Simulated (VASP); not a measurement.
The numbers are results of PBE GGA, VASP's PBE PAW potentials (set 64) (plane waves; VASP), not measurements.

VASP input:

### INCAR
```
ALGO = Normal
EDIFF = 1E-6
ENCUT = 300
GGA = PE
ISIF = 2
ISMEAR = -1
LASPH = .True.
LCHARG = .False.
LMAXMIX = 4
LREAL = .False.
LWAVE = .False.
NELM = 100
PREC = Accurate
SIGMA = 0.1
SYSTEM = InSb
```

### POSCAR
```
InSb
4.7330770
  0.0000000000   0.7071068144   0.7071068144
  0.7071068144   0.0000000000   0.7071068144
  0.7071068144   0.7071068144   0.0000000000
In Sb
1 1
Cartesian
  0.0000000000   0.0000000000   0.0000000000
  0.3535534072   0.3535534072   0.3535534072
```

**KPOINTS**
```
Automatic mesh
0
Gamma
9 9 9
0 0 0
```

POTCAR, in this order: In_d Sb (PBE.64 set). Program: vasp_std.

What VASP printed:

File OSZICAR:
```
       N       E                     dE             d eps       ncg     rms          rms(c)
DAV:   1     0.920328770645E+02    0.92033E+02   -0.58929E+03   910   0.873E+02
DAV:   2    -0.164794335086E+01   -0.93681E+02   -0.91625E+02   995   0.255E+02
DAV:   3    -0.690807769462E+01   -0.52601E+01   -0.52288E+01  1150   0.692E+01
DAV:   4    -0.703402543275E+01   -0.12595E+00   -0.12592E+00  1156   0.132E+01
DAV:   5    -0.703802531873E+01   -0.39999E-02   -0.39998E-02  1204   0.172E+00    0.356E+00
DAV:   6    -0.695302535581E+01    0.85000E-01   -0.16471E-01  1247   0.613E+00    0.208E+00
DAV:   7    -0.694388484123E+01    0.91405E-02   -0.62750E-02  1174   0.243E+00    0.592E-01
DAV:   8    -0.694505965022E+01   -0.11748E-02   -0.70442E-03  1126   0.106E+00    0.196E-01
DAV:   9    -0.694564747505E+01   -0.58782E-03   -0.78517E-04  1015   0.287E-01    0.676E-02
DAV:  10    -0.694574525673E+01   -0.97782E-04   -0.71533E-05  1115   0.589E-02    0.257E-02
DAV:  11    -0.694579288965E+01   -0.47633E-04   -0.83113E-05   945   0.611E-02    0.162E-02
DAV:  12    -0.694579323132E+01   -0.34167E-06   -0.69831E-07   852   0.690E-03
   1 F= -.69457932E+01 E0= -.69441859E+01  d E =-.321458E-02
```

### OUTCAR
```
------------------------ aborting loop because EDIFF is reached ----------------------------------------
  FORCE on cell =-STRESS in cart. coord.  units (eV):
  Direction    XX          YY          ZZ          XY          YZ          ZX
  --------------------------------------------------------------------------------------
  Total       -0.5075496     -0.5075496     -0.5075496     -0.0000000      0.0000000     -0.0000000
  in kB      -10.8460923    -10.8460923    -10.8460923     -0.0000000      0.0000000     -0.0000000
  external PRESSURE =     -10.8460923 kB  Pullay stress =       0.0000000 kB
  volume of cell :       74.97
      direct lattice vectors                 reciprocal lattice vectors
     0.000000000  3.346791000  3.346791000    -0.149396840  0.149396840  0.149396840
     3.346791000  0.000000000  3.346791000     0.149396840 -0.149396840  0.149396840
     3.346791000  3.346791000  0.000000000     0.149396840  0.149396840 -0.149396840
  FREE ENERGIE OF THE ION-ELECTRON SYSTEM (eV)
  ---------------------------------------------------
  free  energy   TOTEN  =        -6.9457932313 eV

  energy  without entropy=       -6.9425786548  energy(sigma->0) =       -6.94418594
```
(Selected blocks of OUTCAR.)

### OUTCAR
```
 val. band max:        4.1270470073   @ k =   0.0000   0.0000   0.0000

 cond. band min:       4.5204975857   @ k =   0.4444   0.0000   0.0000


 Fermi energy:         4.2791367296

 k-point     1 :       0.0000    0.0000    0.0000
  band No.  band energies     occupation
      1     -10.2775      2.00000
      2     -10.2775      2.00000
      3     -10.2775      2.00000
      4     -10.2160      2.00000
      5     -10.2160      2.00000
      6      -6.0134      2.00000
      7       3.3915      1.99972
      8       4.1270      1.64134
      9       4.1270      1.64134
     10       4.1270      1.64134
     11       7.0907      0.00000
     12       7.0907      0.00000
     13       7.0907      0.00000

 k-point     2 :       0.1111    0.0000    0.0000
  band No.  band energies     occupation
      1     -10.2811      2.00000
      2     -10.2757      2.00000
      3     -10.2757      2.00000
      4     -10.2163      2.00000
      5     -10.2163      2.00000
      6      -5.9168      2.00000
      7       2.3386      2.00000
      8       3.9856      1.89918
      9       3.9856      1.89918
     10       4.7302      0.02174
     11       7.2904      0.00000
     12       7.2951      0.00000
     13       7.2951      0.00000

 k-point     3 :       0.2222    0.0000    0.0000
  band No.  band energies     occupation
      1     -10.2902      2.00000
      2     -10.2714      2.00000
      3     -10.2714      2.00000
      4     -10.2164      2.00000
      5     -10.2164      2.00000
      6      -5.6433      2.00000
      7       0.9656      2.00000
      8       3.6924      1.99436
      9       3.6924      1.99436
     10       4.8321      0.00790
     11       7.6798      0.00000
     12       7.6798      0.00000
     13       8.2236      0.00000

 k-point     4 :       0.3333    0.0000    0.0000
  band No.  band energies     occupation
      1     -10.3010      2.00000
      2     -10.2671      2.00000
      3     -10.2671      2.00000
...
```

At this cut-off the stress carries a Pulay error, which pulls relaxed volumes low. Unless said otherwise, spin-orbit coupling is left out, though it shifts the bands of the heavy elements here.

The structure is a computed database's zinc-blende InSb cell, rescaled; how it stands against other phases isn't given here. The cell was not relaxed at this level.

The printed band edges don't bound a gap: 18 electrons fill nine bands, and at Γ bands 8 to 10 are degenerate at 4.1270 eV, so the gap is zero here. The s-like conduction state (band 7) lies below them, an inverted order. Real InSb is a semiconductor with a small direct gap, which PBE misses.
